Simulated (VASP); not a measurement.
**A VASP 6.6.1 single-point calculation on K2Se**

INCAR

```
ISMEAR = -1
SIGMA = 0.02
GGA = PE
IBRION = -1
BMIX = 0.0001
ISIF = 2
ISPIN = 2
LASPH = .TRUE.
MAGMOM = 2 2 2
LCHARG = .FALSE.
NBANDS = 19
EDIFF = 1E-7
LWAVE = .FALSE.
NSW = 0
PREC = Accurate
AMIX = 0.2
ENCUT = 520
LREAL = .FALSE.
NELM = 70
```

KPOINTS

```
KPOINTS created by Atomic Simulation Environment
0
Gamma
6 6 6
0 0 0
```

POSCAR

```
Se K
 1.0000000000000000
     0.0000000000000000    3.8404985351701622    3.8404985351701622
     3.8404985351701622    0.0000000000000000    3.8404985351701622
     3.8404985351701622    3.8404985351701622    0.0000000000000000
 Se  K
   1   2
Cartesian
 -0.0000000000000000  0.0000000000000000 -0.0000000000000000
  1.9202492675850811  1.9202492675850811  1.9202492675850811
  5.7607478027552439  5.7607478027552439  5.7607478027552439
```

The recommended PBE PAW datasets give the neutral cell 24 valence electrons.

Command

```
mpirun -np 1 vasp_std
```

Question: How does this run end, and what does it give?

Answer: It converged. Results: pressure 0.5 GPa; magnetic moment of the cell 0.00 μB.

OSZICAR

```
N       E                     dE             d eps       ncg     rms          rms(c)
DAV:   1     0.151353639053E+03    0.15135E+03   -0.10776E+04  1216   0.109E+03
DAV:   2     0.469852366798E+01   -0.14666E+03   -0.14279E+03  1325   0.296E+02
DAV:   3    -0.709306891316E+01   -0.11792E+02   -0.11753E+02  2086   0.638E+01
DAV:   4    -0.740075534541E+01   -0.30769E+00   -0.30748E+00  1770   0.968E+00
DAV:   5    -0.741332015515E+01   -0.12565E-01   -0.12564E-01  1865   0.122E+00    0.141E+01
DAV:   6    -0.904791789659E+01   -0.16346E+01   -0.13152E+00  1392   0.510E+00    0.530E+00
DAV:   7    -0.890627231102E+01    0.14165E+00   -0.10751E+00  1465   0.342E+00    0.404E+00
DAV:   8    -0.890187638874E+01    0.43959E-02   -0.16167E-01  1721   0.145E+00    0.275E+00
DAV:   9    -0.890958225745E+01   -0.77059E-02   -0.24882E-02  1368   0.921E-01    0.612E-01
DAV:  10    -0.891176808702E+01   -0.21858E-02   -0.41131E-03  1670   0.282E-01    0.209E-01
DAV:  11    -0.891236619439E+01   -0.59811E-03   -0.56959E-04  1439   0.952E-02    0.123E-01
DAV:  12    -0.891266901534E+01   -0.30282E-03   -0.49958E-04  1355   0.900E-02    0.359E-02
DAV:  13    -0.891267394458E+01   -0.49292E-05   -0.17600E-05  1729   0.193E-02    0.892E-03
DAV:  14    -0.891267651591E+01   -0.25713E-05   -0.32574E-06  1464   0.821E-03    0.499E-03
DAV:  15    -0.891267793384E+01   -0.14179E-05   -0.94048E-07  1264   0.470E-03    0.256E-03
DAV:  16    -0.891267857626E+01   -0.64242E-06   -0.99613E-07  1095   0.341E-03    0.212E-03
DAV:  17    -0.891267871355E+01   -0.13729E-06   -0.22987E-07  1252   0.183E-03    0.490E-04
DAV:  18    -0.891267871665E+01   -0.30939E-08   -0.12739E-08  1269   0.554E-04
   1 F= -.89126787E+01 E0= -.89126787E+01  d E =-.500457E-11  mag=     0.0000
```

On sound settings PBE gives a gap of 2.15 eV on its mesh and a pressure of 0.5 GPa for the intended cell.

Time and hardware: the VASP run behind this (3 atoms in its input) took 95 s (wall time) on one MPI rank of Intel Xeon Platinum 8488C. The host was shared, so the time is rough.
